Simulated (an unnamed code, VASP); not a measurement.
# InBAs2 (CuAu-ordered zincblende type (invented)) in two plane-wave programs, part 2 of 2

Wanted: the spread between two codes on one cell, functional and k mesh. The cell is generated by rule, not measured, and may not be a known phase. The cell is taken from a series of runs on this material, whose earlier steps may have relaxed, scaled, displaced or heated it; both programs get it as it stands.

VASP 6.6.1 and the unnamed code.

So far: The starting structure; VASP: relaxation of cell and atoms, PBEsol, pair 1; the unnamed code: relaxation of cell and atoms, PBEsol, pair 1.

## (4) Side by side

Known differences besides the potentials themselves: the data sets hold 46 valence electrons in the unnamed code (on its default PAW (the set named soft_2) files) and 26 in VASP; the cutoff is 420 eV in the unnamed code and 500 eV in VASP; the unnamed code makes its cores anew for this functional, VASP keeps those of its PBE data sets; the unnamed code adds a Pulay correction to the stress that steers its cell, VASP none. Total energies have different zeros and are not compared.

Both answers:

```tsv
quantity	unnamed code	VASP	difference
volume (Å³)	80.35	80.44	-0.11 %
edge a after relaxation, in the typed setting (Å)	3.745	3.740	+0.12 %
edge c after relaxation, in the typed setting (Å)	5.730	5.750	-0.35 %
```

## (5) the unnamed code: relaxation of cell and atoms, PBEsol, pair 2

The relaxed volume is the usual yardstick between codes: in a stiff, nearly cubic crystal its relative difference is about their pressure difference at one cell divided by the bulk modulus.

The cell is taken from a series of runs on this material, whose earlier steps may have relaxed, scaled, displaced or heated it; both programs get it as it stands.

The input, input.yaml:

```yaml
crystal:
  lattice:
    - [3.7445803392, 0.0, 0.0]
    - [0.0, 3.7445803392, 0.0]
    - [0.0, 0.0, 5.7301864816]
  atoms:
    - { symbol: B, position: [0.0, 0.0, 0.0] }
    - { symbol: In, position: [0.5, 0.5, 0.5] }
    - { symbol: As, position: [0.0, 0.5, 0.192071205] }
    - { symbol: As, position: [0.5, 0.0, 0.807928795] }
kpoints:
  mp_grid: { grid: [12, 12, 8] }
hamiltonian:
  xc: pbesol
scf:
  occupations: { method: gaussian, width: 0.1 }
output:
  forces: true
  stress: true
  eigenvalues: true
relax:
  adjacent_minimum: "off"
  f_tol: 0.005
  max_steps: 80
  cell: { stress_tol: 0.05 }
```

Launch:

```console
$ dft run input.yaml --threads 2 --pin off --max-ram 5120MiB --backend cpu --events-out ev --progress --plain --runs-dir out
```

Numbers of over 12 decimals in the logs are rounded to 6 here.

Log:

```text
[...]
Crystal: 4 atoms, lattice volume = 80.348 Å³
Basis set: ecut = 420 eV, 1563 PW (Γ), exchange–correlation on 54×54×80 points (8 copies of the dense FFT grid, shifted against one another)
Bands: 28, of which v1, the nominal top of the filled ones, is band 23 counted from 1 (22 counted from 0)
Symmetry: 8 space group operations
[...]
k-points: 140 of 1152 (time reversal used)
[...]
--- Relaxed structure (3 steps of the walk, 3 accepted, 1 SCFs on fresh bases) ---
[...]
cell:  # Å, volume = 80.0406 Å³
    - [3.730995, 0.0, 0]
    - [0.0, 3.730995, 0.0]
    - [0, 0.0, 5.749910]
  atoms:
    - { symbol: B, position: [0, 0.0, 0] }
    - { symbol: In, position: [0.5, 0.5, 0.500000] }
    - { symbol: As, position: [0, 0.5, 0.192399] }
    - { symbol: As, position: [0.5, 0.0, 0.807601] }
[key lines of the parts left out:]
SCF converged after 7 iterations
Free energy (F): -15303.341128 eV
Fermi energy:    10.015211 eV
P = ⅓ Tr σ = 0.0032 GPa (0.032 kbar)
```

Elapsed: 52 s, on 2 threads of Intel Xeon Platinum 8259CL at 2.50GHz (Skylake/Cascade Lake), shared host; peak memory 0.59 GiB.

## (6) VASP: relaxation of cell and atoms, PBEsol, pair 2

The same cell, functional, mesh and smearing now go to VASP, with its own data sets.

The input, INCAR:

```
SYSTEM = InBAs2
PREC = Accurate
ENCUT = 500
EDIFF = 1E-07
NELM = 120
ISMEAR = 0
SIGMA = 0.1
LREAL = .FALSE.
ALGO = Normal
GGA = PS
NBANDS = 19
LORBIT = 11
LWAVE = .FALSE.
LCHARG = .FALSE.
ISIF = 3
IBRION = 2
NSW = 80
EDIFFG = -0.005
LASPH = .TRUE.
GGA_COMPAT = .FALSE.
NELMIN = 4
KPAR = 2
```

The input, POSCAR:

```
InBAs2
1.0
    3.7445800000      0.0000000000      0.0000000000
    0.0000000000      3.7445800000      0.0000000000
    0.0000000000      0.0000000000      5.7301860000
B In As
1 1 2
Direct
    0.0000000000      0.0000000000      0.0000000000
    0.5000000000      0.5000000000      0.5000000000
    0.0000000000      0.5000000000      0.1920711648
    0.5000000000      0.0000000000      0.8079288352
```

The input, KPOINTS:

```
Automatic mesh
0
Gamma
12 12 8
0 0 0
```

PAW data sets: B, In_d and As (PBE family, release 64).

Launch:

```console
$ mpirun -np 2 vasp_std
```

Log:

```text
[banner, memory and clock lines left out]
running    2 mpi-ranks, on    1 nodes
[...]
[... a notice as in an earlier step ...]

 LDA part: xc-table for (Slater+PW92), standard interpolation
 POSCAR, INCAR and KPOINTS ok, starting setup
[...]
entering main loop
       N       E                     dE             d eps       ncg     rms          rms(c)
DAV:   1     0.170366054158E+03    0.17037E+03   -0.11851E+04  5320   0.140E+03
DAV:   2    -0.334960906594E+01   -0.17372E+03   -0.16787E+03  5567   0.317E+02
DAV:   3    -0.194611780687E+02   -0.16112E+02   -0.15701E+02  6923   0.980E+01
DAV:   4    -0.199558124130E+02   -0.49463E+00   -0.49288E+00  6695   0.163E+01
[...]
DAV:  12    -0.194506760145E+02    0.55987E-06   -0.92250E-06  6203   0.161E-02    0.749E-03
DAV:  13    -0.194506762754E+02   -0.26088E-06   -0.20031E-06  6451   0.780E-03    0.448E-03
DAV:  14    -0.194506762369E+02    0.38458E-07   -0.23663E-07  4889   0.397E-03
   1 F= -.19450676E+02 E0= -.19450325E+02  d E =-.194507E+02
[... from here on, the cycles between the ionic steps are left out ...]
   2 F= -.19451332E+02 E0= -.19450981E+02  d E =-.655997E-03
   3 F= -.19451463E+02 E0= -.19451110E+02  d E =-.786279E-03
   4 F= -.19451465E+02 E0= -.19451113E+02  d E =-.789076E-03
   5 F= -.19451494E+02 E0= -.19451134E+02  d E =-.282634E-04
 trial-energy change:   -0.000028  1 .order   -0.000029   -0.000045   -0.000013
 step:   1.7189(harm=  1.5955)  dis= 0.00121  next Energy=   -19.451497 (dE=-0.315E-04)
 reached required accuracy - stopping structural energy minimisation
```

From OUTCAR (step 6):

```text
  Total       -0.0097129     -0.0097129      0.0021204      0.0000000      0.0000000      0.0000000
  in kB       -0.1937377     -0.1937377      0.0422946      0.0000000      0.0000000      0.0000000
  external PRESSURE =      -0.1150603 kB  Pullay stress =       0.0000000 kB

 POSITION                                       TOTAL-FORCE (eV/Angst)
 -----------------------------------------------------------------------------------
      0.00000      0.00000      0.00000        -0.000000     -0.000000      0.000000
      1.86806      1.86806      2.87722         0.000000      0.000000      0.000000
     -0.00000      1.86806      1.10889         0.000000     -0.000000     -0.004838
      1.86806      0.00000      4.64555        -0.000000     -0.000000      0.004838
 -----------------------------------------------------------------------------------
    total drift:                                0.000000      0.000000      0.000000

  FREE ENERGIE OF THE ION-ELECTRON SYSTEM (eV)
  ---------------------------------------------------
  free  energy   TOTEN  =       -19.4514935764 eV

  energy  without entropy=      -19.4507747963  energy(sigma->0) =      -19.45113419

[... 1 part as in an earlier step ...]

[... 3 further parts left out ...]
[key lines of the parts left out:]
E-fermi :   5.9689
```

## (7) Side by side

What differs besides the data sets and the points named for the pairs above, as far as they apply: the data sets hold 46 valence electrons in the unnamed code (on its default PAW (the set named soft_2) files) and 26 in VASP. Total energies have different zeros and are not compared.

Both answers:

```tsv
quantity	unnamed code	VASP	difference
volume (Å³)	80.04	80.32	-0.35 %
edge a after relaxation, in the typed setting (Å)	3.731	3.736	-0.14 %
edge c after relaxation, in the typed setting (Å)	5.750	5.754	-0.08 %
```

## (8) Summary of results

- difference in edge c after relaxation, in the typed setting (relaxation of cell and atoms, PBEsol, pair 1): -0.35 %
- difference in volume (relaxation of cell and atoms, PBEsol, pair 2): -0.35 %

In words: The difference in volume is -0.35 % (relaxation of cell and atoms, PBEsol, pair 2), within the 1.2 % picked in this series as the mark of a large difference, as far as the stopping tolerances let one tell. The data sets hold unlike numbers of valence electrons (46 in the unnamed code and 26 in VASP), so part of the differences may come from the potentials. Such differences can come from data sets, numerical settings and the points named under the comparisons, not from the functional's error against experiment.

[Lines on the potential files, build, host, timing and source positions are cut from VASP's logs without a mark.]

[Logs are printed without paths, hosts, clocks, repeated set-up lines and the standing remarks that a program may print on its own settings, such as how far it seeks lower states.]

[Hosts, paths, dates, database ids (printed as entryN), source tags and the programs' standing remarks are cut or masked in the printed files.]

[VASP runs that did not converge can be left out without a line of their own.]
